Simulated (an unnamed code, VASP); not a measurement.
# Cross-check of Cu (Cu wire along [110], 3 atoms a period) between VASP and the unnamed code, part 2 of 2

Aim: how closely do two programs agree when they are given the same cell, functional and k mesh? Of the first pair: The structure shown is the start of the unnamed-code relaxation below; VASP solves that cell, so the two are compared at the walk's first step.

VASP 6.6.1 and the unnamed code.

So far: Set-up; the unnamed code: relaxation, PBE; VASP: single point, PBE, start cell, pair 1.

## 3. VASP: single point, PBE, start cell, pair 1 (continued)

Level of this step: PBE; plane waves and PAW (Cu) (VASP).

Numbers of over 12 decimals in the logs are rounded to 6 here.

From OUTCAR (step 3):

```text
ion  position               nearest neighbor table
   1  0.395  0.363  0.000-   2 2.57   2 2.57   3 2.57
   2  0.605  0.500  0.500-   3 2.57   3 2.57   1 2.57   1 2.57
   3  0.395  0.637  0.000-   2 2.57   2 2.57   1 2.57

  LATTYP: Found a simple orthorhombic cell.
 ALAT       =     2.5667980000
 B/A-ratio  =     3.3563217674
 C/A-ratio  =     3.6492937894

 Subroutine GETGRP returns: Found  4 space group operations
 (whereof  2 operations were pure point group operations)

The static configuration has the point symmetry C_1h.
 The point group associated with its full space group is C_2v.

 Found     17 irreducible k-points:

   k-points           NKPTS =     17   k-points in BZ     NKDIM =     17   number of bands    NBANDS=     22

   dimension x,y,z NGX =    64 NGY =   70 NGZ =   20
   dimension x,y,z NGXF=   128 NGYF=  140 NGZF=   40

   ENCUT  =  520.0 eV  38.22 Ry    6.18 a.u.  16.02 17.42  4.77*2*pi/ulx,y,z

   NELECT =      33.0000    total number of electrons

 k-points in reciprocal lattice and weights: Automatic mesh
   0.00000000  0.00000000  0.00000000       0.031
   0.00000000  0.00000000  0.03125000       0.062
   0.00000000  0.00000000  0.06250000       0.062
   0.00000000  0.00000000  0.09375000       0.062
   0.00000000  0.00000000  0.12500000       0.062
   0.00000000  0.00000000  0.15625000       0.062
   0.00000000  0.00000000  0.18750000       0.062
   0.00000000  0.00000000  0.21875000       0.062
   0.00000000  0.00000000  0.25000000       0.062
[...]
0.00000000  0.00000000  0.46875000       0.062
   0.00000000  0.00000000  0.50000000       0.031

 average (electrostatic) potential at core
       1 -72.7530       2 -72.9548       3 -72.7530

 E-fermi :  -2.4794

 k-point     1 :       0.0000    0.0000    0.0000
  band No.  band energies     occupation
    ...
     14      -3.5333      2.00000
     15      -3.4974      2.00000
     16      -3.4914      2.00000
     17      -3.1268      2.00000
     18      -2.9016      1.99957
     19      -0.8404      0.00000
     20      -0.0180      0.00000
     21       0.0009      0.00000
     22       2.5145      0.00000

 k-point     2 :       0.0000    0.0000    0.0313
  band No.  band energies     occupation
    ...
     14      -3.5479      2.00000
     15      -3.5086      2.00000
     16      -3.5049      2.00000
     17      -3.1040      1.99999
     18      -2.8757      1.99928
     19      -0.8058      0.00000
     20       0.0098      0.00000
     21       0.0342      0.00000
     22       2.5390      0.00000

 k-point     3 :       0.0000    0.0000    0.0625
  band No.  band energies     occupation
    ...
     14      -3.5866      2.00000
     15      -3.5423      2.00000
     16      -3.5392      2.00000
     17      -3.0413      1.99997
     18      -2.8017      1.99683
     19      -0.7046      0.00000
     20       0.0924      0.00000
     21       0.1325      0.00000
     22       2.6124      0.00000

  Total       -1.3913294     -1.3821609     -4.4661763      0.0000000      0.0000000      0.0000000
  in kB      -10.7620012    -10.6910826    -34.5460941      0.0000000      0.0000000      0.0000000
  external PRESSURE =     -18.6663927 kB  Pullay stress =       0.0000000 kB

  energy-cutoff  :      520.00
  volume of cell :      207.13
      direct lattice vectors                 reciprocal lattice vectors
     8.615000000  0.000000000  0.000000000     0.116076611  0.000000000  0.000000000
     0.000000000  9.367000000  0.000000000     0.000000000  0.106757767  0.000000000
     0.000000000  0.000000000  2.566798000     0.000000000  0.000000000  0.389590455

 POSITION                                       TOTAL-FORCE (eV/Angst)
 -----------------------------------------------------------------------------------
      3.40000      3.40000      0.00000         0.419371      0.607032      0.000000
      5.21500      4.68340      1.28340        -0.838741      0.000000      0.000000
      3.40000      5.96680      0.00000         0.419371     -0.607032      0.000000
 -----------------------------------------------------------------------------------
    total drift:                               -0.000343     -0.000002     -0.000001

  FREE ENERGIE OF THE ION-ELECTRON SYSTEM (eV)
  ---------------------------------------------------
  free  energy   TOTEN  =        -7.4747163632 eV

  energy  without entropy=       -7.4630943028  energy(sigma->0) =       -7.46890533

 total charge
# of ion       s       p       d       tot
------------------------------------------
    1        0.431   0.151   9.246   9.828
    2        0.430   0.186   9.228   9.843
    3        0.431   0.151   9.246   9.828
--------------------------------------------------
tot          1.292   0.488  27.719  29.500

[... 3 further parts left out ...]
```

## 4. Comparison

Known differences besides the potentials themselves: the data sets hold 57 valence electrons in the unnamed code (on its default PAW (the set named soft_2) files) and 33 in VASP; the cutoff is 420 eV in the unnamed code and 520 eV in VASP. Total energies have different zeros and are not compared.

Forces (eV/Å; atoms numbered as in POSCAR):

| atom | unnamed code x, y, z | VASP x, y, z |
| --- | --- | --- |
| Cu1 | 0.432, 0.624, 0.000 | 0.419, 0.607, 0.000 |
| Cu2 | -0.865, 0.000, 0.000 | -0.839, 0.000, 0.000 |
| Cu3 | 0.432, -0.624, 0.000 | 0.419, -0.607, 0.000 |

The forces differ by 13 meV/Å r.m.s., which is 3.0 % of the r.m.s. force of 0.446 eV/Å (both taken over all components).

## 5. The unnamed code: relaxation, PBE

This run makes the geometry at which the two programs are then compared. The cell compared in this pair holds 193.39 Å³, against 207.13 Å³ for the pair before.

The structure compared here is the end of the unnamed-code relaxation.

This is the run of step 2 again, met here at its other cell.

## 6. VASP: single point, PBE, cell relaxed in part, pair 2

The same cell, functional, mesh and smearing now go to VASP, with its own data sets.

Input file INCAR:

```
SYSTEM = Cu
PREC = Accurate
ENCUT = 600
EDIFF = 1E-06
NELM = 120
ISMEAR = -1
SIGMA = 0.05
LREAL = .FALSE.
ALGO = Normal
GGA = PE
NBANDS = 22
LASPH = .TRUE.
LORBIT = 11
LWAVE = .FALSE.
LCHARG = .FALSE.
ISIF = 2
GGA_COMPAT = .FALSE.
```

Input file POSCAR:

```
Cu
1.0
    8.6150000000      0.0000000000      0.0000000000
    0.0000000000      9.3670000000      0.0000000000
    0.0000000000      0.0000000000      2.3965541914
Cu
3
Direct
    0.3968869856      0.3708833437      0.0000000000
    0.6008865047      0.4999891970      0.5000000000
    0.3968869856      0.6290950503      0.0000000000
```

Input file KPOINTS:

```
Automatic mesh
0
Gamma
1 1 32
0 0 0
```

Potentials, in the order of the species: Cu (PBE family, release 64).

Launch:

```sh
mpirun -np 1 vasp_std
```

The program printed:

```text
[... set-up lines as in an earlier step ...]
 entering main loop
       N       E                     dE             d eps       ncg     rms          rms(c)
DAV:   1     0.245042708491E+03    0.24504E+03   -0.13662E+04   748   0.157E+03
DAV:   2     0.265272460980E+01   -0.24239E+03   -0.23000E+03   748   0.320E+02
DAV:   3    -0.880575480114E+01   -0.11458E+02   -0.10880E+02   892   0.112E+02
DAV:   4    -0.921270004081E+01   -0.40695E+00   -0.40444E+00   844   0.231E+01
[...]
DAV:  17    -0.771069982527E+01   -0.16430E-04   -0.12685E-05  1036   0.114E-01    0.299E-03
DAV:  18    -0.771070315046E+01   -0.33252E-05   -0.10338E-06   502   0.330E-02    0.293E-03
DAV:  19    -0.771070284961E+01    0.30086E-06   -0.11077E-06   650   0.270E-02
   1 F= -.77107028E+01 E0= -.77055200E+01  d E =-.103658E-01
```

Parts of OUTCAR (step 6):

```text
  Total        0.2047019      0.2208348      0.1906995      0.0000000      0.0000000      0.0000000
  in kB        1.6958576      1.8295110      1.5798542      0.0000000      0.0000000      0.0000000
  external PRESSURE =       1.7017409 kB  Pullay stress =       0.0000000 kB

 POSITION                                       TOTAL-FORCE (eV/Angst)
 -----------------------------------------------------------------------------------
      3.41918      3.47406      0.00000        -0.016137     -0.024521      0.000000
      5.17664      4.68340      1.19828         0.032274      0.000000      0.000000
      3.41918      5.89273      0.00000        -0.016137      0.024521      0.000000
 -----------------------------------------------------------------------------------
    total drift:                               -0.000826     -0.000000     -0.000001

  FREE ENERGIE OF THE ION-ELECTRON SYSTEM (eV)
  ---------------------------------------------------
  free  energy   TOTEN  =        -7.7107028496 eV

  energy  without entropy=       -7.7003370640  energy(sigma->0) =       -7.70551996

[... 1 part as in an earlier step ...]

[... 2 further parts left out ...]
[key lines of the parts left out:]
E-fermi :  -2.3683
```

## 7. Differences

What differs besides the data sets and the points named for the pairs above, as far as they apply: the data sets hold 57 valence electrons in the unnamed code (on its default PAW (the set named soft_2) files) and 33 in VASP; the cutoff is 420 eV in the unnamed code and 600 eV in VASP; the unnamed code's pressure holds a Pulay correction, VASP's none. Total energies have different zeros and are not compared.

The two programs side by side:

| quantity | unnamed code | VASP | difference |
| --- | --- | --- | --- |
| pressure (GPa) | 0.09 | 0.17 | -0.08 |

The largest component of a force difference here is 34 meV/Å.

## 8. Summary of results

| Quantity | Value |
| --- | --- |
| r.m.s. force difference (single point, PBE, start cell, pair 1) | 3.0 % of the r.m.s. force |
| r.m.s. force difference (single point, PBE, cell relaxed in part, pair 2) | 18 meV/Å |

**Reading.** The r.m.s. force difference is 18 meV/Å (single point, PBE, cell relaxed in part, pair 2), beyond the 12 meV/Å picked in this series as the mark of a large difference. The data sets hold unlike numbers of valence electrons (57 in the unnamed code and 33 in VASP), so part of the differences may come from the potentials. What causes the difference of the single point, PBE, cell relaxed in part, pair 2 pair stays open here. Such differences can come from data sets, numerical settings and the points named under the comparisons, not from the functional's error against experiment.

[Lines on the potential files, build, host, timing and source positions are cut from VASP's logs without a mark.]

[Logs are printed without paths, hosts, clocks, repeated set-up lines and the standing remarks that a program may print on its own settings, such as how far it seeks lower states.]

[Hosts, paths, dates, database ids (printed as entryN), source tags and the programs' standing remarks are cut or masked in the printed files.]

[VASP runs that did not converge can be left out without a line of their own.]
